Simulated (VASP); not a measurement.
Method: LDA (Ceperley-Alder, Perdew-Zunger), VASP's LDA PAW potentials (set 64) (plane waves; VASP).

VASP ran on this input.

### INCAR
```
NELM=100
SIGMA=0.272   ! width (eV)
SYSTEM=Zr
LCHARG=.False.
EDIFF=1E-04   ! SCF stop (eV)
NSW=50   ! most ionic steps
LMAXMIX=4
EDIFFG=-0.01
LASPH=.True.
LWAVE=.False.
IBRION=2   ! conjugate gradients
ENCUT=240
ISMEAR=1   ! Methfessel-Paxton
ISIF=3   ! ions, shape and volume
ALGO=Normal   ! blocked Davidson
LREAL=.False.
PREC=Accurate
```

File KPOINTS:
```
kpoints
0
gamma
2 2 2
```

**POSCAR**
```
Zr
1
    3.2194220000     0.0000000000     0.0000000000
   -1.6097110000     2.7881020000     0.0000000000
    0.0000000000     0.0000000000    10.3585130000
Zr
4
Direct
 -0.0014270000   0.0047680000  -0.0010620000
  0.0035710000   0.0049800000   0.4997130000
  0.3425930000   0.6638300000   0.2518000000
  0.6552630000   0.3264230000   0.7495490000
```

POTCAR, in this order: Zr_sv (LDA.64 set). Program: vasp_std.

The run wrote:

OSZICAR:
```
...
  31 F= -.48361269E+02 E0= -.48361926E+02  d E =-.749285E-04
       N       E                     dE             d eps       ncg     rms          rms(c)
DAV:   1    -0.483616871887E+02   -0.39018E-03   -0.52985E-02   464   0.189E+00    0.276E-01
DAV:   2    -0.483614008464E+02    0.28634E-03   -0.18946E-03   512   0.330E-01    0.653E-02
DAV:   3    -0.483613201089E+02    0.80737E-04   -0.29480E-04   320   0.120E-01
  32 F= -.48361320E+02 E0= -.48361977E+02  d E =-.126384E-03
       N       E                     dE             d eps       ncg     rms          rms(c)
DAV:   1    -0.483622575559E+02   -0.85671E-03   -0.21558E-01   464   0.381E+00    0.560E-01
DAV:   2    -0.483611209710E+02    0.11366E-02   -0.74689E-03   504   0.656E-01    0.133E-01
DAV:   3    -0.483608176846E+02    0.30329E-03   -0.13492E-03   596   0.239E-01    0.908E-02
DAV:   4    -0.483608522524E+02   -0.34568E-04   -0.13347E-04   320   0.526E-02
  33 F= -.48360852E+02 E0= -.48361509E+02  d E =0.341472E-03
       N       E                     dE             d eps       ncg     rms          rms(c)
DAV:   1    -0.483618653951E+02   -0.10477E-02   -0.10091E-01   464   0.260E+00    0.394E-01
DAV:   2    -0.483614324101E+02    0.43298E-03   -0.36984E-03   516   0.449E-01    0.106E-01
DAV:   3    -0.483612669876E+02    0.16542E-03   -0.51454E-04   392   0.160E-01    0.542E-02
DAV:   4    -0.483612719242E+02   -0.49366E-05   -0.79124E-05   236   0.475E-02
  34 F= -.48361272E+02 E0= -.48361929E+02  d E =-.781998E-04
       N       E                     dE             d eps       ncg     rms          rms(c)
DAV:   1    -0.483613911542E+02   -0.12417E-03   -0.97199E-03   464   0.810E-01    0.127E-01
DAV:   2    -0.483613366387E+02    0.54515E-04   -0.30418E-04   336   0.137E-01
  35 F= -.48361337E+02 E0= -.48361994E+02  d E =-.142914E-03
       N       E                     dE             d eps       ncg     rms          rms(c)
DAV:   1    -0.483613446770E+02    0.46477E-04   -0.95738E-04   448   0.254E-01    0.312E-02
DAV:   2    -0.483613358404E+02    0.88366E-05   -0.42905E-05   224   0.514E-02
  36 F= -.48361336E+02 E0= -.48361993E+02  d E =-.142116E-03
       N       E                     dE             d eps       ncg     rms          rms(c)
DAV:   1    -0.483613381286E+02    0.65484E-05   -0.64998E-05   224   0.677E-02    0.993E-03
DAV:   2    -0.483613383721E+02   -0.24347E-06   -0.16676E-05   224   0.287E-02
  37 F= -.48361338E+02 E0= -.48361996E+02  d E =-.144648E-03
       N       E                     dE             d eps       ncg     rms          rms(c)
DAV:   1    -0.483613640991E+02   -0.25971E-04   -0.13224E-03   448   0.296E-01    0.128E-02
DAV:   2    -0.483613655932E+02   -0.14941E-05   -0.28197E-05   224   0.418E-02
  38 F= -.48361366E+02 E0= -.48362023E+02  d E =-.272212E-04
       N       E                     dE             d eps       ncg     rms          rms(c)
DAV:   1    -0.483614368929E+02   -0.72794E-04   -0.12167E-02   464   0.892E-01    0.584E-02
DAV:   2    -0.483614315154E+02    0.53775E-05   -0.29531E-04   364   0.130E-01
  39 F= -.48361432E+02 E0= -.48362089E+02  d E =-.931433E-04
       N       E                     dE             d eps       ncg     rms          rms(c)
DAV:   1    -0.483615195550E+02   -0.82662E-04   -0.48151E-02   456   0.178E+00    0.120E-01
DAV:   2    -0.483614990796E+02    0.20475E-04   -0.12028E-03   476   0.260E-01    0.351E-02
DAV:   3    -0.483614770523E+02    0.22027E-04   -0.74412E-05   244   0.656E-02
  40 F= -.48361477E+02 E0= -.48362134E+02  d E =-.138680E-03
       N       E                     dE             d eps       ncg     rms          rms(c)
DAV:   1    -0.483614557138E+02    0.43366E-04   -0.19527E-01   464   0.358E+00    0.251E-01
DAV:   2    -0.483613724322E+02    0.83282E-04   -0.46903E-03   472   0.516E-01    0.695E-02
DAV:   3    -0.483612958550E+02    0.76577E-04   -0.34358E-04   384   0.128E-01
  41 F= -.48361296E+02 E0= -.48361953E+02  d E =0.425171E-04
       N       E                     dE             d eps       ncg     rms          rms(c)
DAV:   1    -0.483614799841E+02   -0.10755E-03   -0.80441E-02   464   0.230E+00    0.176E-01
DAV:   2    -0.483614944035E+02   -0.14419E-04   -0.19252E-03   484   0.328E-01    0.528E-02
DAV:   3    -0.483614602495E+02    0.34154E-04   -0.97413E-05   236   0.795E-02
  42 F= -.48361460E+02 E0= -.48362117E+02  d E =-.121877E-03
       N       E                     dE             d eps       ncg     rms          rms(c)
DAV:   1    -0.483614901162E+02    0.42874E-05   -0.11038E-02   456   0.858E-01    0.589E-02
DAV:   2    -0.483614832468E+02    0.68694E-05   -0.28395E-04   376   0.125E-01
  43 F= -.48361483E+02 E0= -.48362140E+02  d E =-.144875E-03
       N       E                     dE             d eps       ncg     rms          rms(c)
DAV:   1    -0.483614828435E+02    0.72726E-05   -0.75778E-04   448   0.222E-01    0.149E-02
DAV:   2    -0.483614808143E+02    0.20293E-05   -0.22951E-05   224   0.367E-02
  44 F= -.48361481E+02 E0= -.48362138E+02  d E =-.142442E-03
       N       E                     dE             d eps       ncg     rms          rms(c)
DAV:   1    -0.483614808330E+02    0.20106E-05   -0.57707E-05   224   0.631E-02    0.687E-03
DAV:   2    -0.483614810554E+02   -0.22242E-06   -0.81353E-06   224   0.202E-02
  45 F= -.48361481E+02 E0= -.48362138E+02  d E =-.142683E-03
       N       E                     dE             d eps       ncg     rms          rms(c)
DAV:   1    -0.483615527897E+02   -0.71957E-04   -0.14904E-03   448   0.310E-01    0.662E-02
DAV:   2    -0.483615310300E+02    0.21760E-04   -0.63977E-05   224   0.612E-02
  46 F= -.48361531E+02 E0= -.48362188E+02  d E =-.499746E-04
       N       E                     dE             d eps       ncg     rms          rms(c)
DAV:   1    -0.483618309237E+02   -0.27813E-03   -0.12742E-02   448   0.913E-01    0.183E-01
DAV:   2    -0.483616273981E+02    0.20353E-03   -0.63830E-04   412   0.183E-01    0.562E-02
DAV:   3    -0.483615626887E+02    0.64709E-04   -0.18123E-04   260   0.890E-02
  47 F= -.48361563E+02 E0= -.48362220E+02  d E =-.816333E-04
       N       E                     dE             d eps       ncg     rms          rms(c)
DAV:   1    -0.483623034142E+02   -0.67602E-03   -0.52543E-02   448   0.186E+00    0.365E-01
DAV:   2    -0.483614926490E+02    0.81077E-03   -0.23028E-03   492   0.357E-01    0.108E-01
DAV:   3    -0.483612525233E+02    0.24013E-03   -0.74304E-04   444   0.179E-01    0.685E-02
DAV:   4    -0.483612613825E+02   -0.88593E-05   -0.66826E-05   224   0.479E-02
  48 F= -.48361261E+02 E0= -.48361919E+02  d E =0.219673E-03
       N       E                     dE             d eps       ncg     rms          rms(c)
DAV:   1    -0.483620276822E+02   -0.77516E-03   -0.28471E-02   456   0.135E+00    0.268E-01
DAV:   2    -0.483616617702E+02    0.36591E-03   -0.14095E-03   528   0.266E-01    0.837E-02
DAV:   3    -0.483615289208E+02    0.13285E-03   -0.30969E-04   296   0.125E-01    0.492E-02
DAV:   4    -0.483615312238E+02   -0.23030E-05   -0.53959E-05   224   0.418E-02
  49 F= -.48361531E+02 E0= -.48362188E+02  d E =-.501684E-04
       N       E                     dE             d eps       ncg     rms          rms(c)
DAV:   1    -0.483615993215E+02   -0.70401E-04   -0.20442E-03   448   0.368E-01    0.661E-02
DAV:   2    -0.483615676391E+02    0.31682E-04   -0.66661E-05   224   0.670E-02
  50 F= -.48361568E+02 E0= -.48362225E+02  d E =-.865837E-04
```

File OUTCAR:
```
------------------------ aborting loop because EDIFF is reached ----------------------------------------
  FORCE on cell =-STRESS in cart. coord.  units (eV):
  Direction    XX          YY          ZZ          XY          YZ          ZX
  --------------------------------------------------------------------------------------
  Total        0.1016135      0.0777740      0.1169112      0.1216684     -0.0047729      0.0064866
  in kB        2.3057725      1.7648161      2.6529016      2.7608484     -0.1083045      0.1471920
  external PRESSURE =       2.2411634 kB  Pullay stress =       0.0000000 kB
  volume of cell :       70.61
      direct lattice vectors                 reciprocal lattice vectors
     2.593872519 -0.000390771 -0.000661499     0.385557505  0.222636935  0.000023851
    -1.297274833  2.246590531  0.000745525     0.000067056  0.445157673 -0.000028895
    -0.001203868  0.000786717 12.117442204     0.000021044 -0.000015234  0.082525670
 POSITION                                       TOTAL-FORCE (eV/Angst)
 -----------------------------------------------------------------------------------
      2.58745      0.00222     12.11641         0.005550     -0.004269      0.004906
      0.00296      0.00214      6.05796        -0.001466     -0.004565      0.007337
      0.01224      1.49817      3.02942        -0.018327      0.001260     -0.001108
      1.28481      0.74525      9.08923         0.014243      0.007574     -0.011136
 -----------------------------------------------------------------------------------
    total drift:                               -0.000323      0.000288     -0.000513
  FREE ENERGIE OF THE ION-ELECTRON SYSTEM (eV)
  ---------------------------------------------------
  free  energy   TOTEN  =       -48.3615676391 eV

  energy  without entropy=      -48.3635390981  energy(sigma->0) =      -48.36222479
```
(Selected blocks of OUTCAR.)

### CONTCAR
```
Zr
   1.00000000000000
     2.5938725194359602   -0.0003907713980672   -0.0006614990475461
    -1.2972748334715860    2.2465905314215222    0.0007455252013131
    -0.0012038682033368    0.0007867167641700   12.1174422037399765
  Zr
     4
Direct
     0.9983931621539465    0.0008118271169449    0.9999695351118338
     0.0017622874413528    0.0007785210808931    0.4999375834866386
     0.3383384609324616    0.6668350033025080    0.2499823857260085
     0.6615060894722385    0.3315756484996516    0.7501104956755263
```

**stdout**
```
...
 trial-energy change:   -0.000050  1 .order   -0.000056   -0.000049   -0.000062
 step:   0.4031(harm=  0.4031)  dis= 0.00026  next Energy=   -48.361780 (dE=-0.299E-03)
 bond charge predicted
       N       E                     dE             d eps       ncg     rms          rms(c)
DAV:   1    -0.483618309237E+02   -0.27813E-03   -0.12742E-02   448   0.913E-01    0.183E-01
DAV:   2    -0.483616273981E+02    0.20353E-03   -0.63830E-04   412   0.183E-01    0.562E-02
DAV:   3    -0.483615626887E+02    0.64709E-04   -0.18123E-04   260   0.890E-02
  47 F= -.48361563E+02 E0= -.48362220E+02  d E =-.816333E-04
 curvature:  -0.32 expect dE=-0.490E-04 dE for cont linesearch -0.330E-04
 ZBRENT: increasing intervall
 opt :   1.0078  next Energy=   -48.361464 (dE= 0.166E-04)
 bond charge predicted
       N       E                     dE             d eps       ncg     rms          rms(c)
DAV:   1    -0.483623034142E+02   -0.67602E-03   -0.52543E-02   448   0.186E+00    0.365E-01
DAV:   2    -0.483614926490E+02    0.81077E-03   -0.23028E-03   492   0.357E-01    0.108E-01
DAV:   3    -0.483612525233E+02    0.24013E-03   -0.74304E-04   444   0.179E-01    0.685E-02
DAV:   4    -0.483612613825E+02   -0.88593E-05   -0.66826E-05   224   0.479E-02
  48 F= -.48361261E+02 E0= -.48361919E+02  d E =0.219673E-03
 curvature:   0.94 expect dE= 0.913E-03 dE for cont linesearch  0.568E-03
 ZBRENT: bracketing found
 ZBRENT: interpolating
 opt :   0.5808  next Energy=   -48.361583 (dE=-0.102E-03)
 bond charge predicted
       N       E                     dE             d eps       ncg     rms          rms(c)
DAV:   1    -0.483620276822E+02   -0.77516E-03   -0.28471E-02   456   0.135E+00    0.268E-01
DAV:   2    -0.483616617702E+02    0.36591E-03   -0.14095E-03   528   0.266E-01    0.837E-02
DAV:   3    -0.483615289208E+02    0.13285E-03   -0.30969E-04   296   0.125E-01    0.492E-02
DAV:   4    -0.483615312238E+02   -0.23030E-05   -0.53959E-05   224   0.418E-02
  49 F= -.48361531E+02 E0= -.48362188E+02  d E =-.501684E-04
 curvature:  -0.03 expect dE=-0.356E-04 dE for cont linesearch -0.224E-04
 ZBRENT: interpolating
 opt :   0.4534  next Energy=   -48.361568 (dE=-0.873E-04)
 bond charge predicted
       N       E                     dE             d eps       ncg     rms          rms(c)
DAV:   1    -0.483615993215E+02   -0.70401E-04   -0.20442E-03   448   0.368E-01    0.661E-02
DAV:   2    -0.483615676391E+02    0.31682E-04   -0.66661E-05   224   0.670E-02
  50 F= -.48361568E+02 E0= -.48362225E+02  d E =-.865837E-04
 curvature:  -0.01 expect dE=-0.645E-05 dE for cont linesearch -0.392E-05
 ZBRENT: interpolating
 opt :   0.4193  next Energy=   -48.361565 (dE=-0.835E-04)
```

The run did not converge; its last values are not results.

The run did not end as a converged relaxation. At this cut-off the stress carries a Pulay error, which pulls relaxed volumes low. Energy and stress use the plane-wave basis of the starting cell.

The structure was generated: Zr was put into an ordered model structure, which need not be its known phase. In the starting cell atoms are displaced from their ideal sites. This run relaxes it. The k-mesh is coarse (spacing up to 1.40 per Å, 2π included), far too coarse for a metal: the cell's collapse from 92.98 to 70.61 Å^3 is mostly an artefact of it, not how Zr behaves. The run is one of a series of settings (EDIFF = 1E-04, EDIFFG = -0.01, ENCUT = 240, GGA removed, IBRION = 2, ISIF = 3, ISMEAR = 1, NSW = 50, SIGMA = 0.272, KPOINTS 2×2×2 Γ-centred mesh, POTCAR Zr_sv (LDA.64 set) against the base run), some of them coarse on purpose. VASP warned that the highest band is occupied, so more bands are needed.
